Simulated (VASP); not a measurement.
OSZICAR of a VASP run on AlN (space group P6_3mc):

**OSZICAR**
```
       N       E                     dE             d eps       ncg     rms          rms(c)
DAV:   1     0.120604308922E+02    0.12060E+02   -0.49710E+03   744   0.633E+02
DAV:   2    -0.303894452162E+02   -0.42450E+02   -0.39132E+02   888   0.146E+02
DAV:   3    -0.318475695303E+02   -0.14581E+01   -0.14528E+01   880   0.285E+01
DAV:   4    -0.318556020994E+02   -0.80326E-02   -0.80318E-02   740   0.233E+00
DAV:   5    -0.318556877053E+02   -0.85606E-04   -0.85605E-04   860   0.236E-01    0.120E+01
DAV:   6    -0.287175531784E+02    0.31381E+01   -0.92037E+00   776   0.217E+01    0.634E+00
DAV:   7    -0.286510096865E+02    0.66543E-01   -0.44103E-01   788   0.461E+00    0.376E+00
DAV:   8    -0.286406710511E+02    0.10339E-01   -0.42077E-02   684   0.201E+00    0.416E-01
DAV:   9    -0.286386899171E+02    0.19811E-02   -0.97625E-03   832   0.711E-01    0.188E-01
DAV:  10    -0.286394632802E+02   -0.77336E-03   -0.15068E-03   696   0.318E-01    0.756E-02
DAV:  11    -0.286394412962E+02    0.21984E-04   -0.46134E-05   856   0.518E-02    0.239E-02
DAV:  12    -0.286394471649E+02   -0.58687E-05   -0.12211E-05   688   0.316E-02    0.864E-03
DAV:  13    -0.286394479599E+02   -0.79504E-06   -0.93640E-07   540   0.702E-03
   1 F= -.28639448E+02 E0= -.28639448E+02  d E =-.552458E-10
```

Q: Which electronic solver shows in the log?

A: It is blocked Davidson (ALGO = Normal, or the opening steps of other solvers). The INCAR had ALGO = Normal.

Q: Can the final energy be trusted as converged?

A: Only as far as the electronic loop goes, which finished and met its thresholds. The cutoff of 240 eV is far below the base run's 400 eV and too low for nitrogen's PAW potential, so the total energy is not converged with the basis. It stopped with EDIFF = 1E-6, NELM = 100 (revPBE GGA, plane waves, VASP's PBE PAW potentials (set 64)).

The structure comes from a computed database's AlN entry; how it stands against other phases isn't given here. The cell was not relaxed at this level. The run is one of a series of settings (ENCUT = 240, KPOINTS 6×6×6 Γ-centred mesh against the base run), some of them coarse on purpose.
